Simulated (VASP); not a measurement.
# ZnCdO2 (P1) in VASP: single point with PBEsol

Aim: the single point of ZnCdO2 with PBEsol.

All numbers are computed with VASP 6.6.1; they aren't measurements. Logs are shortened: lines on timing, memory, paths and dates and some standing lists are left out, and cuts for length are marked.

### 1 The cell of the first run

The typed cell holds 32 atoms: a = 6.732 Å, b = 6.732 Å, c = 9.787 Å, α = 90.00°, β = 90.00°, γ = 90.00°.

### 2 Single point, PBEsol

Input file INCAR:

```
  ALGO = Normal
  EDIFF = 1E-6
  ENCUT = 520
  GGA = PS
  GGA_COMPAT = F
  ISIF = 2
  ISMEAR = -1
  LASPH = T
  LCHARG = F
  LREAL = Auto
  LWAVE = F
  NBANDS = 166
  NELM = 120
  PREC = Accurate
  SIGMA = 0.069
```

Input file KPOINTS:

```
k-points
0
Gamma
  2 2 2
```

Input file POSCAR:

```
ZnCdO2
1.0
    6.7319448171      0.0000000000      0.0000000000
    0.0000000000      6.7319448171      0.0000000000
    0.0000000000      0.0000000000      9.7870049256
Zn O Cd
8 16 8
Direct
   -0.0235514408     -0.0314530207      0.0060710095
    0.0022993355      0.0206586661      0.4927406328
    0.0048621908      0.4823861586      0.0047212605
    0.0204356993      0.5175779206      0.5083706443
    0.4925518688     -0.0026206394     -0.0085206864
    0.5004388912      0.0215199328      0.4861539395
    0.5162861691      0.4928461374     -0.0046371694
    0.5202490655      0.5157120408      0.5065605911
   -0.0047423146      0.2268461851      0.1038741686
    0.2445153733      0.0044679511      0.3876311526
   -0.0048939795      0.2579551745      0.6078575668
    0.2357960505     -0.0297824782      0.8981134746
   -0.0121566653      0.7362477166      0.1169020562
    0.2568159792      0.4992809792      0.3928872039
    0.0023924736      0.7710534089      0.6091558189
    0.2529442897      0.4742452719      0.8907161145
    0.4964382642      0.2480097573      0.1033145490
    0.7480061315      0.0015344748      0.3989088623
    0.4832168249      0.2422932814      0.6053812218
    0.7404800745      0.0179484537      0.8956902614
    0.4936399644      0.7451439571      0.0999816601
    0.7592407750      0.5052294831      0.3892136592
    0.5181025832      0.7752618510      0.5998396899
    0.7619178617      0.4947032530      0.8880548305
    0.2567261092      0.2535282220      0.2466999882
    0.2485727446      0.2199435735      0.7560642971
    0.2476551792      0.7483332286      0.2551832781
    0.2696929415      0.7483627892      0.7442728450
    0.7398083519      0.2459378449      0.2420764083
    0.7478615967      0.2421417650      0.7506459898
    0.7223555944      0.7695458208      0.2501806241
    0.7518276126      0.7667436588      0.7616192141
```

Potentials or basis: VASP PAW PBE potentials, release 64 (Zn, O, Cd).

Launch:

```sh
$ cat potpaw_PBE.64/Zn/POTCAR potpaw_PBE.64/O/POTCAR potpaw_PBE.64/Cd/POTCAR > POTCAR
$ mpirun -np 1 vasp_std > vasp.out
```

OUTCAR:

```text
EDIFF = 1E-6
   ENCUT = 520
   GGA = PS
   ISIF = 2
   ISMEAR = -1
   LASPH = T
   LREAL = Auto
   NELM = 120
   PREC = Accurate

 ion  position               nearest neighbor table
   1  0.976  0.969  0.006-  13 1.90  20 1.95   9 1.99  12 2.04  32 3.14  31 3.23  29 3.37  27 3.39

   2  0.002  0.021  0.493-  10 1.93  18 1.95  11 1.96  15 2.03  25 3.35  26 3.35  29 3.38  27 3.39
                            30 3.40
   3  0.005  0.482  0.005-   9 1.98  24 2.00  16 2.01  13 2.03  25 3.30  29 3.33
   4  0.020  0.518  0.508-  14 1.96  15 1.97  11 2.01  22 2.11  28 3.25  27 3.30
   5  0.493  0.997  0.991-  20 1.92  12 1.96  21 2.00  17 2.01  26 3.20  32 3.24  28 3.30  31 3.34
                            30 3.35  29 3.40
   6  0.500  0.022  0.486-  18 1.88  19 1.89  10 1.98  23 2.00  31 3.23  29 3.25  25 3.26  27 3.37
                            26 3.41
   7  0.516  0.493  0.995-  24 1.96  17 1.96  21 1.99  16 2.05  29 3.30  30 3.32  32 3.34  31 3.41
[... 17 lines left out ...]
  23  0.518  0.775  0.600-   8 1.97   6 2.00  28 2.20  32 2.23
  24  0.762  0.495  0.888-   7 1.96   3 2.00  30 2.17  32 2.21
  25  0.257  0.254  0.247-  17 2.14  10 2.17  14 2.19   9 2.25  29 3.25   6 3.26   3 3.30  27 3.33
                             2 3.35  27 3.40  29 3.48
  26  0.249  0.220  0.756-  16 2.16  19 2.17  12 2.18  11 2.25  28 3.18   5 3.20   2 3.35  30 3.36
                            30 3.37   6 3.41  28 3.56
  27  0.248  0.748  0.255-  14 2.15  10 2.16  13 2.21  21 2.25  31 3.20   4 3.30  25 3.33   6 3.37
                             1 3.39   2 3.39  25 3.40  31 3.54
  28  0.270  0.748  0.744-  12 2.13  23 2.20  15 2.24  16 2.34  26 3.18   4 3.25  32 3.25   8 3.27
                             5 3.30  32 3.49  26 3.56
  29  0.740  0.246  0.242-  17 2.13   9 2.19  18 2.25  22 2.27  31 3.21  25 3.25   6 3.25   7 3.30
                             3 3.33   1 3.37   2 3.38   5 3.40  25 3.48  31 3.53
  30  0.748  0.242  0.751-  20 2.07  24 2.17  11 2.18  19 2.28  32 3.20   7 3.32   5 3.35  26 3.36
                            26 3.37   8 3.38   2 3.40  32 3.53
  31  0.722  0.770  0.250-  21 2.14  18 2.14  13 2.22  22 2.25  27 3.20  29 3.21   1 3.23   6 3.23
                             8 3.33   5 3.34   7 3.41  29 3.53  27 3.54
  32  0.752  0.767  0.762-  20 2.14  24 2.21  23 2.23  15 2.25   1 3.14  30 3.20   5 3.24  28 3.25
                             7 3.34   8 3.39  28 3.49  30 3.53

  LATTYP: Found a simple tetragonal cell.
 ALAT       =     6.7319448171
 C/A-ratio  =     1.4538153820

  Lattice vectors:

 A1 = (   6.7319448171,   0.0000000000,   0.0000000000)
 A2 = (   0.0000000000,   6.7319448171,   0.0000000000)
 A3 = (   0.0000000000,   0.0000000000,   9.7870049256)

Analysis of symmetry for initial positions (statically):
=====================================================================
 Subroutine PRICEL returns:
 Original cell was already a primitive cell.

 Routine SETGRP: Setting up the symmetry group for a
 simple tetragonal supercell.

 Subroutine GETGRP returns: Found  1 space group operations
 (whereof  1 operations were pure point group operations)
 out of a pool of 16 trial point group operations.

The static configuration has the point symmetry C_1 .

Analysis of symmetry for dynamics (positions and initial velocities):
=====================================================================
 Subroutine PRICEL returns:
 Original cell was already a primitive cell.

 Routine SETGRP: Setting up the symmetry group for a
 simple tetragonal supercell.

 Subroutine GETGRP returns: Found  1 space group operations
 (whereof  1 operations were pure point group operations)
 out of a pool of 16 trial point group operations.

The dynamic configuration has the point symmetry C_1 .

 Subroutine INISYM returns: Found  1 space group operations
 (whereof  1 operations are pure point group operations),
 and found     1 'primitive' translations

----------------------------------------------------------------------------------------

                                     Primitive cell

  volume of cell :     443.5381

  direct lattice vectors                    reciprocal lattice vectors
     6.731944817  0.000000000  0.000000000     0.148545484  0.000000000  0.000000000
     0.000000000  6.731944817  0.000000000     0.000000000  0.148545484  0.000000000
[... 71 lines left out ...]
                31          31
                32          32

----------------------------------------------------------------------------------------

 KPOINTS: k-points

Automatic generation of k-mesh.
 Grid dimensions read from file:
 generate k-points for:    2    2    2

 Generating k-lattice:

  Cartesian coordinates                     Fractional coordinates (reciprocal lattice)
     0.074272742  0.000000000  0.000000000     0.500000000  0.000000000  0.000000000
     0.000000000  0.074272742  0.000000000     0.000000000  0.500000000  0.000000000
     0.000000000  0.000000000  0.051088152     0.000000000  0.000000000  0.500000000

  Length of vectors
     0.074272742  0.074272742  0.051088152

  Shift w.r.t. Gamma in fractional coordinates (k-lattice)
     0.000000000  0.000000000  0.000000000

 Subroutine IBZKPT returns following result:
 ===========================================

 Found      8 irreducible k-points:

 Following reciprocal coordinates:
            Coordinates               Weight
  0.000000  0.000000  0.000000      1.000000
  0.500000  0.000000  0.000000      1.000000
  0.000000  0.500000  0.000000      1.000000
  0.500000  0.500000  0.000000      1.000000
  0.000000  0.000000  0.500000      1.000000
  0.500000  0.000000  0.500000      1.000000
  0.000000  0.500000  0.500000      1.000000
  0.500000  0.500000  0.500000      1.000000
   k-points           NKPTS =      8   k-points in BZ     NKDIM =      8   number of bands    NBANDS=    166
   number of dos      NEDOS =    301   number of ions     NIONS =     32
   total plane-waves  NPLWV = 200000
   dimension x,y,z NGX =    50 NGY =   50 NGZ =   80
   dimension x,y,z NGXF=   100 NGYF=  100 NGZF=  160
   ions per type =               8  16   8
   NGX,Y,Z   is equivalent  to a cutoff of  12.35, 12.35, 13.59 a.u.
   NGXF,Y,Z  is equivalent  to a cutoff of  24.70, 24.70, 27.18 a.u.
 SYSTEM =  unknown system
   PREC   = accura    normal or accurate (medium, high low for compatibility)
   ISTART =      0    job   : 0-new  1-cont  2-samecut
   ICHARG =      2    charge: 1-file 2-atom 10-const
   ISPIN  =      1    spin polarized calculation?
   LNONCOLLINEAR =      F non collinear calculations
   LSORBIT =      F    spin-orbit coupling
   LASPH  =      T    aspherical Exc in radial PAW
   ENCUT  =  520.0 eV  38.22 Ry    6.18 a.u.  12.52 12.52 18.20*2*pi/ulx,y,z
   NELM   =    120;   NELMIN=  2; NELMDL= -5     # of ELM steps
   EDIFF  = 0.1E-05   stopping-criterion for ELM
   LREAL  =      T    real-space projection
   EDIFFG = 0.1E-04   stopping-criterion for IOM
   NSW    =      0    number of steps for IOM
   IBRION =     -1    ionic relax: 0-MD 1-quasi-New 2-CG
   NFREE  =      0    steps in history (QN), initial steepest desc. (CG)
   ISIF   =      2    stress and relaxation
   ISYM   =      2    0-nonsym 1-usesym 2-fastsym
   POTIM  = 0.5000    time-step for ionic-motion
   TEBEG  =    0.0;   TEEND  =   0.0 temperature during run
   PSTRESS=    0.0 pullay stress
   NELECT =     288.0000    total number of electrons
   NUPDOWN=      -1.0000    fix difference up-down
   EMIN   =  10.00;   EMAX   =-10.00  energy-range for DOS
   EFERMI =   0.00;   METHOD = LEGACY
   ISMEAR =    -1;   SIGMA  =   0.07  broadening in eV -4-tet -1-fermi 0-gaus
   EFERMI_NEDOS =   21; number of points for ismear=-14 and -15
   IALGO  =     38    algorithm
   IMIX   =      4    mixing-type and parameters
     AMIX     =   0.40;   BMIX     =  1.00
     AMIX_MAG =   1.60;   BMIX_MAG =  1.00
  volume/ion in A,a.u.               =      13.86        93.54
  Fermi-wavevector in a.u.,A,eV,Ry     =   1.417627  2.678927 27.343176  2.009667
  Thomas-Fermi vector in A             =   2.538838
   LORBIT       =      0    0 simple, 1 ext, 2 COOP (PROOUT), +10 PAW based schemes
   GGA     = PS    functional components
   LHFCALC =     F    Hartree Fock is set to
   AEXX    =    0.0000 exact exchange contribution
   IVDW    =     0    specifies the selected vdW correction
   LEPSILON=     F    determine dielectric tensor
   LRPA    =     F    only Hartree local field effects (RPA)
 non-spin polarized calculation
  energy-cutoff  :      520.00
  volume of cell :      443.54
 maximum number of plane-waves:     11980
   NGX = 25   NGY = 25   NGZ = 37

 number of electron     288.0000018 magnetization

 Free energy of the ion-electron system (eV)
  ---------------------------------------------------
  ext. energy  EPLUGINS =         0.00000000
  ---------------------------------------------------
  free energy    TOTEN  =      -142.58563730 eV

  energy without entropy =     -142.53342086  energy(sigma->0) =     -142.55952908

 E-fermi :   0.7910     XC(G=0): -10.8862

 val. band max:        0.7352126644   @ k =   0.0000   0.0000   0.0000
 cond. band min:       2.0147733614   @ k =   0.0000   0.0000   0.5000
 fundamental gap:      1.2795606970
 Fermi energy:         0.7909604132

 k-point     1 :       0.0000    0.0000    0.0000
  band No.  band energies     occupation
      1     -17.0735      2.00000
      2     -16.7534      2.00000
      3     -16.5795      2.00000
      4     -16.4197      2.00000
      5     -16.3890      2.00000
      6     -16.3127      2.00000
[... 1261 lines left out ...]
    155       7.0284      0.00000
    156       7.0725      0.00000
 [bands above 156 left out]

------------------------ aborting loop because EDIFF is reached ----------------------------------------

  FORCE on cell =-STRESS in cart. coord.  units (eV):
  Direction    XX          YY          ZZ          XY          YZ          ZX
  --------------------------------------------------------------------------------------
  -------------------------------------------------------------------------------------
  Total        0.0398849      1.6271828      1.4818220     -0.5501191      1.1800385     -1.8587932
  in kB        0.1440748      5.8778166      5.3527346     -1.9871763      4.2626126     -6.7144548
  external PRESSURE =       3.7915420 kB  Pullay stress =       0.0000000 kB

 VOLUME and BASIS-vectors are now :
 -----------------------------------------------------------------------------
  energy-cutoff  :      520.00
  volume of cell :      443.54
      direct lattice vectors                 reciprocal lattice vectors
     6.731944817  0.000000000  0.000000000     0.148545484  0.000000000  0.000000000
     0.000000000  6.731944817  0.000000000     0.000000000  0.148545484  0.000000000
     0.000000000  0.000000000  9.787004926     0.000000000  0.000000000  0.102176305

 POSITION                                       TOTAL-FORCE (eV/Angst)
 -----------------------------------------------------------------------------------
      6.57340      6.52020      0.05942         0.799228      0.590688     -0.041237
      0.01548      0.13907      4.82246        -0.135551     -0.328633      0.560883
      0.03273      3.24740      0.04621         0.234292      0.171697     -0.158610
      0.13757      3.48431      4.97543        -0.753421     -0.204865     -0.202264
      3.31583      6.71430      9.70361        -0.620956     -0.058926      0.620889
      3.36893      0.14487      4.75799        -0.613648     -0.464139      0.457666
[... 24 lines left out ...]
      4.86286      5.18054      2.44852         0.588796     -0.834512      0.279885
      5.06126      5.16168      7.45397         0.354161     -0.723942     -0.897575
 -----------------------------------------------------------------------------------
    total drift:                               -0.011990      0.005832      0.003174

  FREE ENERGIE OF THE ION-ELECTRON SYSTEM (eV)
  ---------------------------------------------------
  free  energy   TOTEN  =      -142.5856373005 eV

  energy  without entropy=     -142.5334208574  energy(sigma->0) =     -142.55952908
```

Run time: 35 min. Hardware: 1 thread of Intel Xeon 8259CL, shared host; peak memory 0.7 GiB.

Results:

| Property | Result |
| --- | --- |
| Free energy | -142.5856 eV |
| Pressure | 0.4 GPa |
| Largest force | 1.552 eV/Å |
| Band gap on the k mesh | 0.01 eV |

Forces on the atoms (eV/Å):
```
Zn   0.799  0.591 -0.041
Zn  -0.136 -0.329  0.561
Zn   0.234  0.172 -0.159
Zn  -0.753 -0.205 -0.202
Zn  -0.621 -0.059  0.621
Zn  -0.614 -0.464  0.458
Zn  -0.637  0.195 -0.205
Zn  -0.251 -0.518 -0.273
O    0.224  0.221  0.372
O    0.305  0.010 -0.096
O    0.237  0.223  0.125
O   -0.165  0.411  0.198
O    0.081 -0.591 -0.011
O    0.460 -0.021  0.309
O    0.110 -0.197  0.268
O    0.203  0.818  0.016
O   -0.036 -0.279 -0.348
O    0.522  0.461 -0.909
O    0.609  1.246  0.440
O    0.077 -0.806  0.498
O   -0.238  0.057 -0.026
O    0.037 -0.167 -0.045
O   -0.245 -0.622  0.509
O   -0.115  0.493  0.066
Cd  -0.701  0.181 -0.084
Cd  -0.378  0.300 -0.262
Cd  -0.153 -0.076 -0.577
Cd  -0.340 -0.901 -0.121
Cd   0.686  0.522  0.795
Cd  -0.145  0.894 -1.260
Cd   0.589 -0.835  0.280
Cd   0.354 -0.724 -0.898
```

Levels at points of the mesh, in eV from the valence-band top:
| k point | band 141 | band 142 | band 143 | band 144 | band 145 | band 146 | band 147 | band 148 |
| --- | --- | --- | --- | --- | --- | --- | --- | --- |
| (0.00, 0.00, 0.00) | -0.49 | -0.18 | -0.09 | 0.00 | 0.01 | 2.69 | 3.26 | 4.19 |
| (0.50, 0.00, 0.00) | -0.58 | -0.47 | -0.16 | -0.15 | 1.87 | 2.08 | 3.03 | 3.30 |
| (0.00, 0.50, 0.00) | -0.54 | -0.50 | -0.18 | -0.14 | 1.90 | 2.03 | 3.09 | 3.26 |
| (0.50, 0.50, 0.00) | -0.52 | -0.51 | -0.49 | -0.46 | 2.65 | 2.78 | 2.99 | 3.07 |
| (0.00, 0.00, 0.50) | -0.28 | -0.28 | -0.20 | -0.19 | 1.29 | 1.33 | 4.17 | 4.23 |
| (0.50, 0.00, 0.50) | -0.35 | -0.32 | -0.28 | -0.25 | 2.22 | 2.28 | 2.46 | 2.52 |
| (0.00, 0.50, 0.50) | -0.35 | -0.32 | -0.29 | -0.25 | 2.26 | 2.31 | 2.41 | 2.47 |
| (0.50, 0.50, 0.50) | -0.58 | -0.54 | -0.53 | -0.49 | 3.02 | 3.12 | 3.25 | 3.29 |

Caveat: the k points lie up to 0.47 Å⁻¹ apart; the smearing spreads over this small gap; semilocal functionals underestimate gaps, and a narrow one can read as zero; the PAW data sets were made with another functional, which shifts forces and pressure a little.

The gap in the log of VASP goes by the Fermi energy; the results here count the filled bands.